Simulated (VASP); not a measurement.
# YSb with SCAN: from relaxation to properties, part 2 of 5

How well does SCAN reproduce what experiment finds for YSb? The cell is relaxed first, and properties follow on it. The start is a cell from a database of measured crystal structures.

VASP 6.6.1, plane waves and PAW; the level of theory is named at each step.

Still holding for the runs below: The k-mesh is coarse for a metal.

So far. Step 2 (Full relaxation (SCAN)): It ends with forces that vanish by symmetry and a pressure of 0.00 GPa. The volume lies +1.2 % from that of the database's start. Step 3 (Second relaxation): It ends with forces that vanish by symmetry and a pressure of -0.04 GPa. The volume moved by under 0.01 %: the run met its threshold at the first step.

### 4. Single point with fields (SCAN)

Level of this step: SCAN; plane waves and PAW (Y_sv, Sb) (VASP).

A single point on the relaxed cell gives a clean self-consistent state, with density, ELF and potential written out.

Contents of INCAR:

```
SYSTEM = YSb
PREC = Accurate
ENCUT = 400
EDIFF = 1E-06
NELM = 100
ISMEAR = 0
SIGMA = 0.05
LREAL = .FALSE.
ALGO = Normal
METAGGA = SCAN
LASPH = .TRUE.
NBANDS = 14
LORBIT = 11
LWAVE = .FALSE.
LCHARG = .TRUE.
ISIF = 2
LELF = .TRUE.
LVHAR = .TRUE.
```

Contents of POSCAR:

```
YSb
1.0
    0.0000000000      3.0945336154      3.0945336154
    3.0945336154      0.0000000000      3.0945336154
    3.0945336154      3.0945336154      0.0000000000
Y Sb
1 1
Direct
    0.5000000000      0.5000000000      0.5000000000
    0.0000000000      0.0000000000      0.0000000000
```

Contents of KPOINTS:

```
Automatic mesh
0
Gamma
8 8 8
0 0 0
```

Potentials, in the order of the species: Y_sv and Sb (PBE family, release 64).

The run is started by

```bash
$ mpirun -np 2 vasp_std
```

The log of the run:

```text
[banner, memory and clock lines left out]
running    2 mpi-ranks, on    1 nodes
 distrk:  each k-point on    2 cores,    1 groups
 distr:  one band on    1 cores,    2 groups

 POSCAR found type information on POSCAR Y Sb
 POSCAR found :  2 types and       2 ions
 [... a notice as in an earlier step ...]

 LDA part: xc-table for (None), standard interpolation
 POSCAR, INCAR and KPOINTS ok, starting setup
 FFT: planning ... GRIDC
 FFT: planning ... GRID_SOFT
 FFT: planning ... GRID
 WAVECAR not read
 entering main loop
       N       E                     dE             d eps       ncg     rms          rms(c)
DAV:   1    -0.850942954058E+01   -0.85094E+01   -0.63293E+03   812   0.840E+02
DAV:   2    -0.669502349538E+02   -0.58441E+02   -0.55298E+02  1074   0.198E+02
[... 3 cycles as in an earlier step ...]
DAV:   6    -0.677621931186E+02    0.40755E+01   -0.25277E+00  1088   0.108E+01    0.182E+01
[... 2 cycles as in an earlier step ...]
DAV:   9    -0.677021902232E+02   -0.23735E-02   -0.13098E-02  1084   0.836E-01    0.430E-01
DAV:  10    -0.677018550868E+02    0.33514E-03   -0.40646E-04  1110   0.120E-01    0.103E-01
DAV:  11    -0.677014274932E+02    0.42759E-03   -0.22562E-04  1292   0.130E-01    0.191E-02
DAV:  12    -0.677014043795E+02    0.23114E-04   -0.17187E-05  1036   0.268E-02    0.144E-02
DAV:  13    -0.677012720888E+02    0.13229E-03   -0.45314E-06  1166   0.157E-02    0.118E-02
[... 2 cycles as in an earlier step ...]
DAV:  16    -0.677013206385E+02   -0.15759E-05   -0.22178E-08   406   0.129E-03    0.730E-04
DAV:  17    -0.677013219390E+02   -0.13006E-05   -0.93273E-09   406   0.753E-04    0.131E-03
DAV:  18    -0.677013193323E+02    0.26067E-05   -0.29860E-09   406   0.423E-04    0.127E-04
DAV:  19    -0.677013189156E+02    0.41675E-06   -0.11718E-09   406   0.229E-04
   1 F= -.67701319E+02 E0= -.67700969E+02  d E =-.699405E-03
```

The job ended after 70 s (2 MPI ranks of AMD EPYC 7R43, shared host; peak memory 0.26 GiB; 2.2 min of CPU time).

Parts of OUTCAR (step 4):

```text
The static configuration has the point symmetry O_h .

 Found     29 irreducible k-points:

   NELECT =      16.0000    total number of electrons

 E-fermi :   5.0551

  Total       -0.0130825     -0.0130825     -0.0130825     -0.0000000      0.0000000      0.0000000
  in kB       -0.3536589     -0.3536589     -0.3536589     -0.0000000      0.0000000      0.0000000
  external PRESSURE =      -0.3536589 kB  Pullay stress =       0.0000000 kB

 POSITION                                       TOTAL-FORCE (eV/Angst)
 -----------------------------------------------------------------------------------
      3.09453      3.09453      3.09453         0.000000      0.000000      0.000000
      0.00000      0.00000      0.00000        -0.000000     -0.000000     -0.000000
 -----------------------------------------------------------------------------------
    total drift:                                0.000000     -0.000000      0.000000

[... 18 parts as in an earlier step ...]
```

This step gave:

| Quantity | Value |
| --- | --- |
| electronic steps | 19 |

Valence electrons inside each PAW sphere by angular momentum. Sphere charges, by row:

```
atom  s (e)  p (e)  d (e)  f (e)  tot (e)
  Y1  2.161  6.316  0.893  0.028    9.399
 Sb2  1.098  1.471  0.012      0    2.582
```

Electrostatic potential energy in the ac plane of the conventional cell at fractional y = 0.000, with atoms of Y and Sb within 0.2 Å of it. With pseudopotentials it is smooth inside the atoms' cores, unlike the true potential.

Values in eV, 9 rows by 16 columns, each cell a mean:
```
-75 -58 -19  -2  -2  -8 -16 -21 -22 -19 -12  -4  -1  -8 -42 -71
-13  -6  -1   2   2  -1  -5  -8  -9  -7  -3   1   2   1  -3 -11
 -6  -4  -1   2   2   2  -1  -4  -5  -2   1   2   2   0  -3  -5
-19 -16 -10  -3   0  -5 -29 -56 -61 -43 -12  -1  -1  -7 -14 -19
-26 -21 -14  -5  -2 -12 -57 -82 -83 -73 -28  -3  -3 -10 -18 -24
-16 -13  -8  -1   1  -2 -18 -40 -45 -28  -7   0   0  -5 -11 -15
 -3  -2   0   2   2   2   0  -2  -3  -1   1   2   2   1  -1  -3
-26 -15  -3   1   1  -3  -8 -12 -12 -10  -5   0   1   0  -9 -22
-81 -68 -25  -3  -2 -10 -18 -23 -24 -20 -13  -5  -2 -11 -51 -79
```
Columns run along a (6.2 Å; values clipped at the 3rd and 97th percentile), rows up along c (6.2 Å), edges of the conventional cell, whose origin can differ from the input's. Atoms in or near the plane, at fractional coordinates: Y at (0.50, 0.00), Y at (0.00, 0.50), Sb at (0.00, 0.00), Sb at (0.50, 0.50).

Valence density in the ac plane of the conventional cell at fractional y = 0.000, with atoms of Y and Sb within 0.2 Å of it. It is the smooth field of the valence electrons, not physical close to the nuclei.

Ten even steps from '_' (-0.3 e/Å³) to '@' (4.6 e/Å³), each cell a mean:
```
____........::**@@%%==..........__
........____..--++==::..__........
......________..::....______......
....____________....__________....
..____________........__________..
....________............______....
++--..____................__..::==
%%**::........______..........==%%
@@##--........______........::++@@
##++::..........____......__..--**
--::..____..............______..::
....________..........__________..
..____________......____________..
......________......__________....
........____..::--::..______......
__......__..::++##**--..__......__
____........--##@@%%++..........__
```
Columns run along a (6.2 Å), rows up along c (6.2 Å), edges of the conventional cell, whose origin can differ from the input's. Atoms in or near the plane, at fractional coordinates: Y at (0.50, 0.00), Y at (0.00, 0.50), Sb at (0.00, 0.00), Sb at (0.50, 0.50).

ELF in the ac plane of the conventional cell at fractional y = 0.000, with atoms of Y and Sb within 0.2 Å of it. It is the smooth field of the valence electrons, not physical close to the nuclei.

Ten even steps from '_' (0.08) to '@' (0.83), each cell a mean:
```
++##@@@@++::**%%######==::%%@@%%**
%%@@@@@@==__--##%%##++..::##@@@@%%
@@@@@@##--____--++==..__..**%%@@@@
%%%%##==::....::::::......--**##%%
::::....::==**##%%%%##++--....::::
==::____--##@@@@@@@@@@%%++..__..==
%%##--__++@@@@@@%%%%@@@@##....++##
##%%**::++@@@@##++**%%@@%%::==####
##%%##::++@@@@##==++%%@@%%::++%%##
%%%%++..++@@@@%%####@@@@##::--##%%
##++..__==%%@@@@@@@@@@@@**..__--**
::..____--**%%@@@@@@@@##==..____::
++====::::--==++++++++--::::--==++
@@@@%%**::____..::::____..==##@@@@
@@@@@@%%==__..++##**--__..##@@@@@@
##%%@@@@==..++%%%%%%##::::%%@@@@##
==##@@@@++::##%%####%%==::%%@@%%++
```
Columns run along a (6.2 Å), rows up along c (6.2 Å), edges of the conventional cell, whose origin can differ from the input's. Atoms in or near the plane, at fractional coordinates: Y at (0.50, 0.00), Y at (0.00, 0.50), Sb at (0.00, 0.00), Sb at (0.50, 0.50).

In this run the pressure is -0.04 GPa, small enough to go on.

### 5. Bands along the symmetry lines (SCAN)

The mesh alone shows little of the dispersion and can miss band extrema, so KPOINTS_OPT adds a path through the symmetry points after the self-consistent cycle.

Contents of INCAR:

```
SYSTEM = YSb
PREC = Accurate
ENCUT = 400
EDIFF = 1E-06
NELM = 100
ISMEAR = 0
SIGMA = 0.05
LREAL = .FALSE.
ALGO = Normal
METAGGA = SCAN
LASPH = .TRUE.
NBANDS = 20
LORBIT = 11
LWAVE = .FALSE.
LCHARG = .FALSE.
KPAR = 2
```

POSCAR is that of step 4.

KPOINTS is that of step 4.

Contents of KPOINTS_OPT:

```
Line mode
16
Line-mode
Reciprocal
  0.00000000   0.00000000   0.00000000 GAMMA
  0.50000000   0.00000000   0.50000000 X

  0.50000000   0.00000000   0.50000000 X
  0.50000000   0.25000000   0.75000000 W

  0.50000000   0.25000000   0.75000000 W
  0.37500000   0.37500000   0.75000000 K

  0.37500000   0.37500000   0.75000000 K
  0.00000000   0.00000000   0.00000000 GAMMA

  0.00000000   0.00000000   0.00000000 GAMMA
  0.50000000   0.50000000   0.50000000 L

  0.50000000   0.50000000   0.50000000 L
  0.62500000   0.25000000   0.62500000 U

  0.62500000   0.25000000   0.62500000 U
  0.50000000   0.25000000   0.75000000 W

  0.50000000   0.25000000   0.75000000 W
  0.50000000   0.50000000   0.50000000 L

  0.50000000   0.50000000   0.50000000 L
  0.37500000   0.37500000   0.75000000 K

  0.62500000   0.25000000   0.62500000 U
  0.50000000   0.00000000   0.50000000 X
```

The run is started by

```bash
$ mpirun -np 2 vasp_std
```

The log of the run:

```text
[... set-up lines as in an earlier step ...]
 entering main loop
       N       E                     dE             d eps       ncg     rms          rms(c)
DAV:   1    -0.499727189133E+01   -0.49973E+01   -0.57879E+03  1160   0.589E+02
DAV:   2    -0.672252808696E+02   -0.62228E+02   -0.58597E+02  1532   0.160E+02
DAV:   3    -0.716948654437E+02   -0.44696E+01   -0.43238E+01  1888   0.280E+01
DAV:   4    -0.718351403024E+02   -0.14027E+00   -0.13988E+00  1368   0.477E+00
DAV:   5    -0.718376752593E+02   -0.25350E-02   -0.25347E-02  1432   0.653E-01    0.261E+01
DAV:   6    -0.677650314111E+02    0.40726E+01   -0.19539E+00  1600   0.758E+00    0.181E+01
DAV:   7    -0.677337038507E+02    0.31328E-01   -0.54438E-01  1228   0.535E+00    0.256E+00
DAV:   8    -0.676998072566E+02    0.33897E-01   -0.63111E-02  1280   0.180E+00    0.179E+00
DAV:   9    -0.677022373380E+02   -0.24301E-02   -0.12924E-02  1508   0.637E-01    0.831E-01
DAV:  10    -0.677017484234E+02    0.48891E-03   -0.65412E-04  1348   0.128E-01    0.206E-01
DAV:  11    -0.677015159004E+02    0.23252E-03   -0.22557E-04  1700   0.101E-01    0.296E-02
DAV:  12    -0.677014530994E+02    0.62801E-04   -0.29328E-05  1324   0.291E-02    0.265E-02
DAV:  13    -0.677012205983E+02    0.23250E-03   -0.65062E-06  1672   0.158E-02    0.142E-02
DAV:  14    -0.677012875822E+02   -0.66984E-04   -0.54320E-07   976   0.562E-03    0.385E-03
DAV:  15    -0.677012917239E+02   -0.41417E-05   -0.13640E-07   696   0.227E-03    0.276E-03
DAV:  16    -0.677013077108E+02   -0.15987E-04   -0.44236E-08   676   0.147E-03    0.109E-03
DAV:  17    -0.677013183636E+02   -0.10653E-04   -0.34771E-08   656   0.135E-03    0.131E-04
DAV:  18    -0.677013180190E+02    0.34462E-06   -0.67736E-09   652   0.509E-04
   1 F= -.67701318E+02 E0= -.67700968E+02  d E =-.699408E-03
 Start KPOINTS_OPT (optional k-point list driver)
k-point batch [1-29\160]
       N       E                     dE             ncg
DAV:   1    -0.329651364626E+04   -0.13021E+05     1168
DAV:   2    -0.504758429738E+04   -0.17511E+04     1572
DAV:   3    -0.514665733606E+04   -0.99073E+02     1772
DAV:   4    -0.515002297489E+04   -0.33656E+01     1452
DAV:   5    -0.515006187954E+04   -0.38905E-01     1472
DAV:   6    -0.515006319246E+04   -0.13129E-02     1532
DAV:   7    -0.515006322215E+04   -0.29694E-04     1464
DAV:   8    -0.515006322318E+04   -0.10297E-05     1036
DAV:   9    -0.515006322326E+04   -0.71124E-07      796
[...]
k-point batch [146-160\160]
       N       E                     dE             ncg
DAV:   1     0.436986961263E+04   -0.88298E+04      608
DAV:   2     0.344624784740E+04   -0.92362E+03      784
DAV:   3     0.338776134957E+04   -0.58486E+02      920
DAV:   4     0.338658992982E+04   -0.11714E+01      760
DAV:   5     0.338656862796E+04   -0.21302E-01      764
DAV:   6     0.338656788297E+04   -0.74499E-03      788
DAV:   7     0.338656785451E+04   -0.28458E-04      804
DAV:   8     0.338656785366E+04   -0.85529E-06      612
```

It took 4.5 min on 2 MPI ranks; peak memory 0.29 GiB.

From OUTCAR (step 5):

```text
   k-points           NKPTS =     29   k-points in BZ     NKDIM =     29   number of bands    NBANDS=     20

   NELECT =      16.0000    total number of electrons

 E-fermi :   5.0551

 k-point     6 :       0.1250    0.1250    0.0000
  band No.  band energies     occupation
    ...
      4     -18.6916      2.00000
      5      -4.9550      2.00000
      6       3.9729      2.00000
      7       5.0543      1.01923
      8       5.0543      1.01859
      9       6.0738      0.00000
     10       7.0362      0.00000
     11       7.4578      0.00000
     12       7.4578      0.00000
     13       8.0777      0.00000
    ...

  Total       -0.0131253     -0.0131253     -0.0131253      0.0000000      0.0000000      0.0000000
  in kB       -0.3548176     -0.3548176     -0.3548176      0.0000000      0.0000000      0.0000000
  external PRESSURE =      -0.3548176 kB  Pullay stress =       0.0000000 kB

 POSITION                                       TOTAL-FORCE (eV/Angst)
 -----------------------------------------------------------------------------------
      3.09453      3.09453      3.09453        -0.000000      0.000000      0.000000
      0.00000      0.00000      0.00000         0.000000     -0.000000     -0.000000
 -----------------------------------------------------------------------------------
    total drift:                                0.000000     -0.000000      0.000000

  FREE ENERGIE OF THE ION-ELECTRON SYSTEM (eV)
  ---------------------------------------------------
  free  energy   TOTEN  =       -67.7013180190 eV

  energy  without entropy=      -67.7006186107  energy(sigma->0) =      -67.70096831

[... 14 parts as in an earlier step ...]

[... 2 further parts left out ...]
```

Spin-orbit coupling is off here; with elements this heavy it splits and shifts levels by tenths of an eV or more.

Numbers from this step:

```yaml
electronic_steps: 18
bands: 20
pressure: -0.03548 GPa
```

The electronic bands at the labelled points (eV, zero at the Fermi level; # counts the bands kept):

```
          point      #1     #2     #3     #4     #5    #6    #7    #8
              Γ  -10.23   0.73   0.73   0.73   1.34  1.34  1.34  1.87
0.53 of the way   -9.45  -2.76  -0.61  -0.61   0.33  2.31  3.71  3.71
              X   -9.02  -3.04  -0.81  -0.81  -0.25  2.74  3.28  3.96
0.47 of the way   -8.93  -2.93  -1.68  -1.59   0.92  2.98  3.73  3.96
              W   -8.80  -2.51  -2.51  -2.30   2.62  2.62  3.06  3.97
0.47 of the way   -8.82  -2.71  -2.63  -1.81   1.82  3.21  3.35  3.97
              K   -8.83  -2.79  -2.73  -1.40   1.30  3.51  3.82  3.95
0.47 of the way   -9.28  -2.95  -1.53  -1.50   2.13  2.83  3.15  3.38
              Γ  -10.23   0.73   0.73   0.73   1.34  1.34  1.34  1.87
0.53 of the way   -9.53  -2.56  -1.16  -1.16   2.18  2.20  2.20  4.81
              L   -8.72  -4.30  -1.84  -1.84   3.25  3.25  3.55  3.68
0.53 of the way   -8.76  -3.79  -2.20  -1.69   2.38  3.26  3.33  4.76
              U   -8.83  -2.79  -2.73  -1.40   1.30  3.51  3.82  3.95
0.53 of the way   -8.82  -2.71  -2.63  -1.81   1.82  3.21  3.35  3.97
              W   -8.80  -2.51  -2.51  -2.30   2.62  2.62  3.06  3.97
0.47 of the way   -8.76  -3.63  -2.24  -1.75   2.61  2.68  3.56  4.74
              L   -8.72  -4.30  -1.84  -1.84   3.25  3.25  3.55  3.68
0.47 of the way   -8.75  -3.90  -2.12  -1.73   2.53  3.25  3.31  4.74
              K   -8.83  -2.79  -2.73  -1.40   1.30  3.51  3.82  3.95
      jump to U   -8.83  -2.79  -2.73  -1.40   1.30  3.51  3.82  3.95
0.53 of the way   -8.97  -2.98  -1.61  -1.00   0.38  3.11  3.57  3.86
              X   -9.02  -3.04  -0.81  -0.81  -0.25  2.74  3.28  3.96
```

Of the projections kept (Y, Sb), the largest for each band there; the rest of the weight can lie on other orbitals:

```
point       #1       #2       #3       #4      #5      #6      #7      #8
    Γ  Sb 0.89  Sb 0.79  Sb 0.79  Sb 0.79  Y 0.96  Y 0.96  Y 0.96  Y 0.94
    X  Sb 0.88  Sb 0.52  Sb 0.64  Sb 0.64  Y 0.94  Y 0.95  Y 0.88  Y 1.00
    W  Sb 0.88   Y 0.50   Y 0.50  Sb 0.54  Y 0.86  Y 0.86  Y 0.93  Y 1.00
    K  Sb 0.88  Sb 0.51  Sb 0.52  Sb 0.53  Y 0.87  Y 1.00  Y 0.90  Y 0.95
    Γ  Sb 0.89  Sb 0.79  Sb 0.79  Sb 0.79  Y 0.96  Y 0.96  Y 0.96  Y 0.94
    L  Sb 0.88  Sb 0.54   Y 0.53   Y 0.53  Y 0.99  Y 0.99  Y 0.95  Y 0.63
```

The electronic bands as a text plot (rows in eV, shown from -8.0 to 4.5 only):

```
    4.2 |     ***********      *  *      * *  *******  * ** *****
    3.7 |   *** * ***   *****        *    *   ***  *******  ****
    3.2 |  **    * ***** ****** *   *   ******* ***   *******  **
    2.6 | **  *****   *    *****       **   *     *****   *     *
    2.1 |*****       *    *  * ***** **      *   *         **
    1.6 |*          *  ***    **** **         * *            *
    1.1 |***                      *            *              *
    0.6 |*  **     *             ***                           *
    0.0 | **  *** *             *  **                           *
   -0.5 | * ***  *             **    *
   -1.0 |  *   ****           **    * *                        **
   -1.5 |          *    ****** *     * **   *****    *     *****
   -2.0 |   *       ****   ** *          ****    * *********
   -2.5 |    *       ******           *      ********       ***
   -3.1 |     *******    **  *                *    **        ****
   -3.6 |                  **          *     *       *     **
   -4.1 |                               *****         *****
   -4.6 |
   -5.1 |
   -5.7 |
   -6.2 |
   -6.7 |
   -7.2 |
   -7.7 |
         Γ       X    W  K        Γ      L     U  W     L   K|U X
```

There is no gap at this level.

(Part 2 of 5 ends here.)

[Lines on the potential files, build, host, timing and source positions are cut from VASP's logs without a mark.]

[Logs are printed without paths, hosts, clocks, repeated set-up lines and the standing remarks that a program may print on its own settings, such as how far it seeks lower states.]

[Hosts, paths, dates, database ids (printed as entryN), source tags and the programs' standing remarks are cut or masked in the printed files.]

[A measured line is paired with the nearest computed mode of its activity, which favours agreement.]

[In band tables of VASP the shares of atoms and orbitals are scaled to a sum of 1 inside the atoms' spheres.]
